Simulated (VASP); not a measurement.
Calculation: PBEsol GGA, VASP's PBE PAW potentials (set 64) (plane waves; VASP 6.6.1).

VASP ran on this input.

### INCAR
```
ALGO = Normal
EDIFF = 1E-7
ENCUT = 400
GGA = PS
ISIF = 2
ISMEAR = -5
LASPH = .TRUE.
LCHARG = .TRUE.
LMAXMIX = 6
LORBIT = 11
LREAL = .FALSE.
LWAVE = .FALSE.
NEDOS = 601
NELM = 100
PREC = Accurate
SYSTEM = TiPt
```

POSCAR:
```
TiPt
1
    3.1366532687    -0.0000000000     0.0000000000
   -0.0000000000     3.1366532687    -0.0000000000
    0.0000000000     0.0000000000     3.1366532687
Ti Pt
1 1
Direct
  0.5000000000   0.5000000000   0.5000000000
  0.0000000000   0.0000000000   0.0000000000
```

KPOINTS:
```
Automatic mesh
0
Gamma
13 13 13
```

POTCAR, in this order: Ti_sv Pt (PBE.64 set). Program: vasp_std.

Unless said otherwise, spin-orbit coupling is left out, though it shifts the bands of the heavy elements here.

Q: What does the run give for the energy per atom (σ→0), band gap (on the k-mesh)?

A: 
The energy per atom (σ→0) is -8.431 eV/atom and the band gap (on the k-mesh) is none (metal, semimetal or under 0.01 eV).

### OSZICAR
```
...
DAV:  10    -0.168629621156E+02    0.14452E-02   -0.70099E-03  3113   0.863E-01    0.147E-01
DAV:  11    -0.168628087605E+02    0.15336E-03   -0.64167E-04  3122   0.201E-01    0.436E-02
DAV:  12    -0.168627666914E+02    0.42069E-04   -0.11522E-04  3056   0.752E-02    0.878E-03
DAV:  13    -0.168627685755E+02   -0.18840E-05   -0.16395E-06  2664   0.141E-02    0.436E-03
DAV:  14    -0.168627662377E+02    0.23378E-05   -0.63735E-07  2870   0.710E-03    0.106E-03
DAV:  15    -0.168627660596E+02    0.17807E-06   -0.14294E-08  1281   0.128E-03    0.133E-04
DAV:  16    -0.168627660113E+02    0.48340E-07   -0.25016E-09  1302   0.535E-04
   1 F= -.16862766E+02 E0= -.16862766E+02  d E =0.000000E+00
```

The structure comes from a computed database's TiPt entry (Pm-3m); how it stands against other phases isn't given here. It was relaxed first.
